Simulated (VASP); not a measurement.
Relaxed, unreconstructed slabs of PtAl₂ (fluorite). These are PBE GGA, VASP's PBE PAW potentials (set 64) (plane waves; VASP) values and carry that method's errors.

Slab and bulk use different k-meshes, so the surface energy is good to a few per cent at best.

Problem. Order the faces (110) [18 atoms], (111) [15 atoms] by surface energy, lowest first.

Solution. (111) [15 atoms] (1.16 J/m²), (110) [18 atoms] (1.31 J/m²)

Problem. And what are their work functions?

Solution. (110) [18 atoms] 4.49 eV, (111) [15 atoms] 4.14 eV.

Runs of the series that failed, ran out of time, didn't relax or are held back are left out, and each face is given by its thickest slab.

The cell is a thin slab with vacuum, built from PtAl2 (fluorite).
